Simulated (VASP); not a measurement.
# SiCl₂: screened Coulomb integrals of an active space by constrained RPA

SiCl₂, molecule in box, 3 atoms in the cell. PBE, constrained RPA for the effective Coulomb interaction; PAW potentials Cl_GW, Si_GW (PBE set).

Room added around the molecule (Å): 8; Target states: HOMO-1 to LUMO+1; Empty bands asked for: 273; Cutoff of the response function (eV): 80.

## Input

INCAR.step1:
```
SYSTEM = SiCl2
ENCUT = 350
PREC = Accurate
ISMEAR = -1
SIGMA = 0.02
LASPH = .True.
EDIFF = 1E-7
GGA = PE
ALGO = Normal
NELM = 150
LWAVE = .True.
LCHARG = .False.
```

INCAR.step2, as INCAR.step1 but for:
```
- NELM = 150
+ NELM = 40
+ NELMIN = 12
+ NBANDS = 282
+ LOPTICS = .True.
```

INCAR.step3:
```
SYSTEM = SiCl2
ENCUT = 350
PREC = Accurate
ISMEAR = -1
SIGMA = 0.02
LASPH = .True.
GGA = PE
ALGO = CRPA
NBANDS = 284
ENCUTGW = 80
PRECFOCK = Fast
LOCALIZED_BASIS = BLOCH
LWAVE = .False.
LCHARG = .False.
NCRPA_BANDS = 8 9 10 11
NTARGET_STATES = 8 9 10 11
```

KPOINTS:
```
k-points
0
Gamma
  1 1 1
```

POSCAR:
```
SiCl2
1.0
    9.2500000000      0.0000000000      0.0000000000
    0.0000000000     11.2000000000      0.0000000000
    0.0000000000      0.0000000000      8.7600000000
Cl Si
2 1
Direct
    0.5476432400      0.6427321500      0.5433790000
    0.5673729700      0.3572678500      0.5143835600
    0.4326270300      0.4986071400      0.4566210000
```

Commands (each step's output is kept before the next begins):
```
cat potpaw_PBE.64/Cl_GW/POTCAR potpaw_PBE.64/Si_GW/POTCAR > POTCAR
cp INCAR.step1 INCAR
mpirun -np 4 vasp_std > vasp.out
cp INCAR.step2 INCAR
mpirun -np 4 vasp_std > vasp.out
cp INCAR.step3 INCAR
mpirun -np 4 vasp_std > vasp.out
```

## Result

- Screened Coulomb integral, mean over all pairs of target states (eV): 6.20
- Bare Coulomb integral, mean over all pairs (eV): 7.48
- Screened exchange between different states, mean (eV): 0.31
- Bare exchange between different states, mean (eV): 0.51

Target levels:

| Band | Energy (eV) | Occupation |
|---|---|---|
| 8 | -7.25 | 1.00 |
| 9 | -6.07 | 1.00 |
| 10 | -3.05 | 0.00 |
| 11 | -0.45 | 0.00 |

Screened density-density integrals (eV):

| Band | 8 | 9 | 10 | 11 |
|---|---|---|---|---|
| 8 | 7.35 | 6.08 | 5.84 | 5.48 |
| 9 | 6.08 | 7.06 | 6.60 | 6.08 |
| 10 | 5.84 | 6.60 | 7.03 | 5.83 |
| 11 | 5.48 | 6.08 | 5.83 | 5.85 |

Screened exchange integrals (eV):

| Band | 8 | 9 | 10 | 11 |
|---|---|---|---|---|
| 8 | 7.35 | 0.24 | 0.06 | 0.13 |
| 9 | 0.24 | 7.06 | 0.57 | 0.64 |
| 10 | 0.06 | 0.57 | 7.03 | 0.22 |
| 11 | 0.13 | 0.64 | 0.22 | 5.85 |

Bare density-density integrals (eV):

| Band | 8 | 9 | 10 | 11 |
|---|---|---|---|---|
| 8 | 9.72 | 7.06 | 6.57 | 6.13 |
| 9 | 7.06 | 8.91 | 8.20 | 7.46 |
| 10 | 6.57 | 8.20 | 8.94 | 7.10 |
| 11 | 6.13 | 7.46 | 7.10 | 7.05 |

VASP 6.6.1 took 38 s on 4 cores (AMD EPYC 9R45 (Zen 5)), a shared host.
